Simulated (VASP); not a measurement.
Output of a VASP run:

### OSZICAR
```
       N       E                     dE             d eps       ncg     rms          rms(c)
DAV:   1     0.587785015370E+02    0.58779E+02   -0.68013E+03  1464   0.110E+03
DAV:   2    -0.114216888366E+02   -0.70200E+02   -0.64804E+02  1596   0.199E+02
DAV:   3    -0.132825816368E+02   -0.18609E+01   -0.18388E+01  1776   0.318E+01
DAV:   4    -0.132987304460E+02   -0.16149E-01   -0.16131E-01  1680   0.345E+00
DAV:   5    -0.132989711916E+02   -0.24075E-03   -0.24074E-03  1772   0.453E-01    0.913E+00
DAV:   6    -0.121114824172E+02    0.11875E+01   -0.64600E+00  1596   0.286E+01    0.404E+00
DAV:   7    -0.120402474714E+02    0.71235E-01   -0.28845E-01  1528   0.636E+00    0.186E+00
DAV:   8    -0.120120358380E+02    0.28212E-01   -0.24959E-02  1636   0.125E+00    0.406E-01
DAV:   9    -0.120109605026E+02    0.10753E-02   -0.35139E-03  1608   0.712E-01    0.187E-01
DAV:  10    -0.120111043835E+02   -0.14388E-03   -0.24839E-04  1528   0.131E-01    0.357E-02
DAV:  11    -0.120110984571E+02    0.59263E-05   -0.82335E-06  1724   0.262E-02    0.132E-02
DAV:  12    -0.120111000846E+02   -0.16275E-05   -0.40853E-06  1480   0.142E-02    0.318E-03
DAV:  13    -0.120111001588E+02   -0.74152E-07   -0.22656E-07  1344   0.533E-03
   1 F= -.12011100E+02 E0= -.12011007E+02  d E =-.278872E-03
```

File OUTCAR:
```
------------------------ aborting loop because EDIFF is reached ----------------------------------------
  FORCE on cell =-STRESS in cart. coord.  units (eV):
  Direction    XX          YY          ZZ          XY          YZ          ZX
  --------------------------------------------------------------------------------------
  Total        1.0929221      1.1139300      1.1139300      0.0000000      0.0000000     -0.0000000
  in kB       32.5061214     33.1309467     33.1309467      0.0000000      0.0000000     -0.0000000
  external PRESSURE =      32.9226716 kB  Pullay stress =       0.0000000 kB
  volume of cell :       53.87
      direct lattice vectors                 reciprocal lattice vectors
     0.000000000  2.982498880  2.982498880    -0.165129987  0.167644656  0.167644656
     3.027917644  0.000000000  2.982498880     0.165129987 -0.167644656  0.167644656
     3.027917644  2.982498880  0.000000000     0.165129987  0.167644656 -0.167644656
 POSITION                                       TOTAL-FORCE (eV/Angst)
 -----------------------------------------------------------------------------------
      1.51396      1.49125      1.49125         0.000000      0.000000      0.000000
      4.54188      4.47375      4.47375        -0.000000     -0.000000     -0.000000
      0.00000      0.00000      0.00000        -0.000000      0.000000     -0.000000
 -----------------------------------------------------------------------------------
    total drift:                                0.000000     -0.000000     -0.000000
  FREE ENERGIE OF THE ION-ELECTRON SYSTEM (eV)
  ---------------------------------------------------
  free  energy   TOTEN  =       -12.0111001588 eV

  energy  without entropy=      -12.0108212868  energy(sigma->0) =      -12.01100720
```
(Selected blocks of OUTCAR.)

File POSCAR:
```
AuAl2
1
    0.0000000000     2.9824988797     2.9824988797
    3.0279176444     0.0000000000     2.9824988797
    3.0279176444     2.9824988797     0.0000000000
Al Au
2 1
Direct
  0.2500000000   0.2500000000   0.2500000000
  0.7500000000   0.7500000000   0.7500000000
  0.0000000000   0.0000000000   0.0000000000
```

Question: Write an INCAR and KPOINTS that could have produced this output.

Answer: Several could match; the one computed here: the input of the run itself, PBE GGA, plane waves, VASP's PBE PAW potentials (set 64).

**INCAR**
```
SYSTEM = AuAl2
PREC = Accurate
ENCUT = 480
EDIFF = 1E-7
NELM = 100
ALGO = Normal
LREAL = .FALSE.
LASPH = .TRUE.
ISMEAR = 1
SIGMA = 0.1
GGA = PE
LMAXMIX = 6
LWAVE = .FALSE.
LCHARG = .FALSE.
ISIF = 2
```

### KPOINTS
```
Automatic mesh
0
Gamma
8 8 8
0 0 0
```

POTCAR, in this order: Al Au (PBE.64 set). Program: vasp_std.

The compound is AuAl2 in the fluorite structure. This cell was strained or had an atom moved on purpose. The electron count is odd and the run is not spin-polarised, which forces a metal.
